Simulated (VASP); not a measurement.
Method: SCAN meta-GGA, VASP's PBE PAW potentials (set 64) (plane waves; VASP 6.6.1).

A VASP calculation is set up with these files.

**POSCAR**
```
AlSb
1
   -0.0000000000     3.0860824965     3.0860824965
    3.0860824965     0.0000000000     3.0860824965
    3.0860824965     3.0860824965    -0.0000000000
Al Sb
1 1
Direct
  0.0000000000   0.0000000000   0.0000000000
  0.2500000000   0.2500000000   0.2500000000
```

KPOINTS:
```
Automatic mesh
0
Gamma
8 8 8
0 0 0
```

### KPOINTS_OPT
```
k-points along high-symmetry lines
10
Line-mode
Reciprocal
  0.000000   0.000000   0.000000 ! GAMMA
 -0.500000  -0.500000   0.000000 ! X

 -0.500000  -0.500000   0.000000 ! X
 -0.375000  -0.375000   0.250000 ! U

 -0.375000  -0.000000   0.375000 ! K
  0.000000   0.000000   0.000000 ! GAMMA

  0.000000   0.000000   0.000000 ! GAMMA
 -0.000000  -0.000000   0.500000 ! L

 -0.000000  -0.000000   0.500000 ! L
 -0.500000  -0.250000   0.250000 ! W

 -0.500000  -0.250000   0.250000 ! W
 -0.500000  -0.500000   0.000000 ! X
```

INCAR:
```
SYSTEM=AlSb
NELM=100   # most electronic steps
LMIXTAU=.TRUE.
LWAVE=.FALSE.
METAGGA=SCAN
LASPH=.TRUE.
ENCUT=520   # plane-wave cut-off (eV)
ALGO=Normal   # blocked Davidson
ISIF=2   # forces and stress, cell fixed
PREC=Accurate
LORBIT=11
NEDOS=601
LCHARG=.FALSE.
ISMEAR=-5
LREAL=.FALSE.   # projection in real space or not
EDIFF=1E-7   # SCF stop (eV)
LMAXMIX=4   # l cut-off of mixed one-centre charges
```

POTCAR, in this order: Al Sb (PBE.64 set). Program: vasp_std.

Unless said otherwise, spin-orbit coupling is left out, though it shifts the bands of the heavy elements here.

Question: Estimate the energy per atom (σ→0), band gap (over mesh and band path).

Answer: 
```json
{
  "energy per atom (σ→0)": "-22.712 eV/atom",
  "band gap (over mesh and band path)": "1.39 eV"
}
```

File OSZICAR:
```
...
DAV:  23    -0.454231697198E+02    0.11550E-05   -0.15945E-06   464   0.203E-02    0.460E-03
DAV:  24    -0.454231689631E+02    0.75669E-06   -0.41606E-06   480   0.251E-02    0.544E-04
DAV:  25    -0.454231690702E+02   -0.10713E-06   -0.35832E-07   480   0.685E-03    0.236E-04
DAV:  26    -0.454231690633E+02    0.68675E-08   -0.11283E-08   232   0.155E-03
   1 F= -.45423169E+02 E0= -.45423169E+02  d E =0.000000E+00
       N       E                     dE             ncg
       N       E                     dE             ncg
       N       E                     dE             ncg
```

The compound is AlSb in the zinc blende structure. It was relaxed first.
